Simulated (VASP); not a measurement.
Calculation: PBE GGA, VASP's PBE PAW potentials (set 64) (plane waves; VASP).

VASP ran on this input.

**INCAR**
```
LWAVE = .FALSE.
LCHARG = .FALSE.
SIGMA = 0.2   ! width (eV)
LASPH = .TRUE.
NELM = 100
GGA = PE
PREC = Accurate
LMAXMIX = 4   ! l cut-off of mixed one-centre charges
ENCUT = 150
ISIF = 3
SYSTEM = CdSe
LREAL = .FALSE.
ALGO = Normal
ISMEAR = 0
IBRION = 2
NSW = 50
EDIFFG = -0.01   ! ionic stop
EDIFF = 1E-03   ! SCF stop (eV)
```

**KPOINTS**
```
Automatic mesh
0
Gamma
2 2 2
0.5 0.5 0.5
```

File POSCAR:
```
CdSe
1
    4.4077990000     0.0000000000     0.0000000000
   -2.2038990000     3.8172650000     0.0000000000
    0.0000000000     0.0000000000    21.6288790000
Cd Se
6 6
Direct
  0.0000000000   0.0000000000   0.0000000000
  0.0000000000   0.0000000000   0.5000000000
  0.6666670000   0.3333330000   0.8332500000
  0.3333330000   0.6666670000   0.3332500000
  0.6666670000   0.3333330000   0.1665000000
  0.3333330000   0.6666670000   0.6665000000
  0.0000000000   0.0000000000   0.8746000000
  0.0000000000   0.0000000000   0.3746000000
  0.6666670000   0.3333330000   0.7078500000
  0.3333330000   0.6666670000   0.2078500000
  0.6666670000   0.3333330000   0.0415000000
  0.3333330000   0.6666670000   0.5415000000
```

POTCAR, in this order: Cd Se (PBE.64 set). Program: vasp_std.

The run wrote:

OUTCAR:
```
 ion  position               nearest neighbor table
   1  0.000  0.000  0.000-  11 2.70  11 2.70  11 2.70   7 2.71
   2  0.000  0.000  0.500-  12 2.70  12 2.70  12 2.70   8 2.71
   3  0.667  0.333  0.833-   7 2.70   7 2.70   7 2.70   9 2.71
   4  0.333  0.667  0.333-   8 2.70   8 2.70   8 2.70  10 2.71
   5  0.667  0.333  0.166-  10 2.70  10 2.70  10 2.70  11 2.70
   6  0.333  0.667  0.666-   9 2.70   9 2.70   9 2.70  12 2.70
   7  0.000  0.000  0.875-   3 2.70   3 2.70   3 2.70   1 2.71
   8  0.000  0.000  0.375-   4 2.70   4 2.70   4 2.70   2 2.71
   9  0.667  0.333  0.708-   6 2.70   6 2.70   6 2.70   3 2.71
  10  0.333  0.667  0.208-   5 2.70   5 2.70   5 2.70   4 2.71
  11  0.667  0.333  0.041-   1 2.70   1 2.70   1 2.70   5 2.70
  12  0.333  0.667  0.541-   2 2.70   2 2.70   2 2.70   6 2.70
  LATTYP: Found a hexagonal cell.
 ALAT       =     4.4077990000
 C/A-ratio  =     4.9069567374
 Subroutine PRICEL returns:
 Original cell was already a primitive cell.
 Subroutine GETGRP returns: Found 12 space group operations
The static configuration has the point symmetry C_3v.
 The point group associated with its full space group is C_6v.
The dynamic configuration has the point symmetry C_3v.
 Subroutine INISYM returns: Found 12 space group operations
 Subroutine IBZKPT returns following result:
 Found      2 irreducible k-points:

 Following reciprocal coordinates:
            Coordinates               Weight
  0.250000  0.250000  0.250000     12.000000
 -0.250000  0.250000  0.250000     12.000000
   k-points           NKPTS =      2   k-points in BZ     NKDIM =      2   number of bands    NBANDS=     64
   number of dos      NEDOS =    301   number of ions     NIONS =     12
   total plane-waves  NPLWV =  29160
   dimension x,y,z NGX =    18 NGY =   18 NGZ =   90
   dimension x,y,z NGXF=    36 NGYF=   36 NGZF=  180
   ions per type =               6   6
   PREC   = accura    normal or accurate (medium, high low for compatibility)
   ISTART =      0    job   : 0-new  1-cont  2-samecut
   ICHARG =      2    charge: 1-file 2-atom 10-const
   ISPIN  =      1    spin polarized calculation?
   LNONCOLLINEAR =      F non collinear calculations
   LSORBIT =      F    spin-orbit coupling
   INIWAV =      1    electr: 0-lowe 1-rand  2-diag
   ENCUT  =  150.0 eV  11.02 Ry    3.32 a.u.   4.40  4.40 21.60*2*pi/ulx,y,z
   NELM   =    100;   NELMIN=  2; NELMDL= -5     # of ELM steps
   EDIFF  = 0.1E-02   stopping-criterion for ELM
   LREAL  =      F    real-space projection
   NLSPLINE    = F    spline interpolate recip. space projectors
   LMAXMIX     =    4 max onsite mixed and CHGCAR
   VOSKOWN=      0    Vosko Wilk Nusair interpolation
   EDIFFG = -.1E-01   stopping-criterion for IOM
   NSW    =     50    number of steps for IOM
   NBLOCK =      1;   KBLOCK =     50    inner block; outer block
   IBRION =      2    ionic relax: 0-MD 1-quasi-New 2-CG
   NFREE  =      1    steps in history (QN), initial steepest desc. (CG)
   ISIF   =      3    stress and relaxation
   ISYM   =      2    0-nonsym 1-usesym 2-fastsym
   TEIN   =    0.0    initial temperature
   TEBEG  =    0.0;   TEEND  =   0.0 temperature during run
   SMASS  =  -3.00    Nose mass-parameter (am)
   PSTRESS=    0.0 pullay stress
   NELECT =     108.0000    total number of electrons
   EFERMI =   0.00;   METHOD = LEGACY
   ISMEAR =     0;   SIGMA  =   0.20  broadening in eV -4-tet -1-fermi 0-gaus
   IALGO  =     38    algorithm
   LDIAG  =      T    sub-space diagonalisation (order eigenvalues)
   IMIX   =      4    mixing-type and parameters
     AMIX     =   0.40;   BMIX     =  1.00
     AMIX_MAG =   1.60;   BMIX_MAG =  1.00
     AMIN     =   0.10
   GGA     = PE    functional components
   VOSKOWN =     0    Vosko Wilk Nusair interpolation
   LHFCALC =     F    Hartree Fock is set to
   LHFONE  =     F    Hartree Fock one center treatment
   AEXX    =    0.0000 exact exchange contribution
...
```

### OSZICAR
```
       N       E                     dE             d eps       ncg     rms          rms(c)
DAV:   1     0.357130629744E+03    0.35713E+03   -0.26338E+04   296   0.550E+02
DAV:   2     0.991173308031E+01   -0.34722E+03   -0.33704E+03   312   0.166E+02
DAV:   3    -0.774149046389E+01   -0.17653E+02   -0.17535E+02   296   0.381E+01
DAV:   4    -0.796407652210E+01   -0.22259E+00   -0.22227E+00   288   0.455E+00
DAV:   5    -0.796759749946E+01   -0.35210E-02   -0.35195E-02   304   0.538E-01    0.135E+02
DAV:   6     0.160764504208E+02    0.24044E+02   -0.58842E+01   256   0.443E+01    0.482E+01
DAV:   7     0.174462523235E+02    0.13698E+01   -0.19371E+01   280   0.176E+01    0.694E+00
DAV:   8     0.175543156032E+02    0.10806E+00   -0.67028E-01   280   0.289E+00    0.324E+00
DAV:   9     0.175197982783E+02   -0.34517E-01   -0.16642E-01   280   0.103E+00    0.898E-01
DAV:  10     0.175253267165E+02    0.55284E-02   -0.29984E-02   224   0.449E-01    0.249E-01
DAV:  11     0.175247128338E+02   -0.61388E-03   -0.17221E-03   192   0.120E-01
   1 F= 0.17524713E+02 E0= 0.17524713E+02  d E =0.175247E+02
```

OUTCAR:
```
------------------------ aborting loop because EDIFF is reached ----------------------------------------
  FORCE on cell =-STRESS in cart. coord.  units (eV):
  Direction    XX          YY          ZZ          XY          YZ          ZX
  --------------------------------------------------------------------------------------
  Total     -498.9835721   -498.9833345   -502.3570018     -0.0000654      0.0000000      0.0000000
  in kB    -2196.7909292  -2196.7898832  -2211.6425600     -0.0002877      0.0000000      0.0000000
  external PRESSURE =   -2201.7411241 kB  Pullay stress =       0.0000000 kB
  volume of cell :      363.92
      direct lattice vectors                 reciprocal lattice vectors
     4.407799000  0.000000000  0.000000000     0.226870599  0.130983803  0.000000000
    -2.203899000  3.817265000  0.000000000     0.000000000  0.261967665  0.000000000
     0.000000000  0.000000000 21.628879000     0.000000000  0.000000000  0.046234481
  FREE ENERGIE OF THE ION-ELECTRON SYSTEM (eV)
  ---------------------------------------------------
  free  energy   TOTEN  =        17.5247128338 eV

  energy  without entropy=       17.5247128338  energy(sigma->0) =       17.52471283
```
(Selected blocks of OUTCAR.)

### stdout
```
...
 POSCAR, INCAR and KPOINTS ok, starting setup
 WAVECAR not read
 entering main loop
       N       E                     dE             d eps       ncg     rms          rms(c)
DAV:   1     0.357130629744E+03    0.35713E+03   -0.26338E+04   296   0.550E+02
DAV:   2     0.991173308031E+01   -0.34722E+03   -0.33704E+03   312   0.166E+02
DAV:   3    -0.774149046389E+01   -0.17653E+02   -0.17535E+02   296   0.381E+01
DAV:   4    -0.796407652210E+01   -0.22259E+00   -0.22227E+00   288   0.455E+00
DAV:   5    -0.796759749946E+01   -0.35210E-02   -0.35195E-02   304   0.538E-01    0.135E+02
DAV:   6     0.160764504208E+02    0.24044E+02   -0.58842E+01   256   0.443E+01    0.482E+01
DAV:   7     0.174462523235E+02    0.13698E+01   -0.19371E+01   280   0.176E+01    0.694E+00
DAV:   8     0.175543156032E+02    0.10806E+00   -0.67028E-01   280   0.289E+00    0.324E+00
DAV:   9     0.175197982783E+02   -0.34517E-01   -0.16642E-01   280   0.103E+00    0.898E-01
DAV:  10     0.175253267165E+02    0.55284E-02   -0.29984E-02   224   0.449E-01    0.249E-01
DAV:  11     0.175247128338E+02   -0.61388E-03   -0.17221E-03   192   0.120E-01
   1 F= 0.17524713E+02 E0= 0.17524713E+02  d E =0.175247E+02
 bond charge predicted

 -----------------------------------------------------------------------------
|                                                                             |
|     EEEEEEE  RRRRRR   RRRRRR   OOOOOOO  RRRRRR      ###     ###     ###     |
|     E        R     R  R     R  O     O  R     R     ###     ###     ###     |
|     E        R     R  R     R  O     O  R     R     ###     ###     ###     |
|     EEEEE    RRRRRR   RRRRRR   O     O  RRRRRR       #       #       #      |
|     E        R   R    R   R    O     O  R   R                               |
|     E        R    R   R    R   O     O  R    R      ###     ###     ###     |
|     EEEEEEE  R     R  R     R  OOOOOOO  R     R     ###     ###     ###     |
|                                                                             |
|     Orbital orthonormalization failed in the inversion of matrix            |
|     LAPACK: Routine ZPOTRF failed! kpoint: 1 spin: 1                        |
|                                                                             |
|     Possible solutions for this issue are:                                  |
|     - Please check whether the atoms are too close to each other.           |
|     - Decreasing POTIM might help during relaxations or MDs.                |
|     - Deleting CHGCAR or WAVECAR if incompatible with the structure.        |
|     - Try calculating without symmetrizing (ISYM = 0 or ISYM = -1).         |
|                                                                             |
|       ---->  I REFUSE TO CONTINUE WITH THIS SICK JOB ... BYE!!! <----       |
|                                                                             |
 -----------------------------------------------------------------------------
```

VASP stops with an error: Orbital orthonormalization failed in the inversion of matrix LAPACK: Routine ZPOTRF failed! kpoint: 1 spin: 1 Possible solutions for this issue are: - Please check whether the atoms are too close to each other. - Decreasing POTIM might help during relaxations or MDs. - Deleting CHGCAR or WAVECAR if incompatible with the structure. - Try calculating without symmetrizing (ISYM = 0 or ISYM = -1). ----> I REFUSE TO CONTINUE WITH THIS SICK JOB ... BYE!!! <----

The run did not end as a converged relaxation. At this cut-off the stress carries a Pulay error, which pulls relaxed volumes low.

The structure was generated: CdSe was put into an ordered model structure, which need not be its known phase. The cell was not relaxed at this level. The k-mesh is coarse (spacing up to 0.82 per Å, 2π included), so the numbers may not be converged in it. The run is one of a series of settings (EDIFF = 1E-03, EDIFFG = -0.01, ENCUT = 150, IBRION = 2, ISIF = 3, ISMEAR = 0, NSW = 50, SIGMA = 0.2, KPOINTS 2×2×2 Γ-centred mesh shifted by (0.5, 0.5, 0.5) against the base run), some of them coarse on purpose.
